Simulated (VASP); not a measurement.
Method: SCAN meta-GGA, VASP's PBE PAW potentials (set 64) (plane waves; VASP).

Gaps are without spin-orbit coupling.

Order these relaxed crystals by band gap, smallest first: BAs, F-43m (216); CeO2, Fm-3m (225); CsSnI3, Pm-3m (221); MgS, Fm-3m (225).

CsSnI3, Pm-3m (221) (0.43 eV), BAs, F-43m (216) (1.42 eV), CeO2, Fm-3m (225) (2.24 eV), MgS, Fm-3m (225) (3.44 eV)
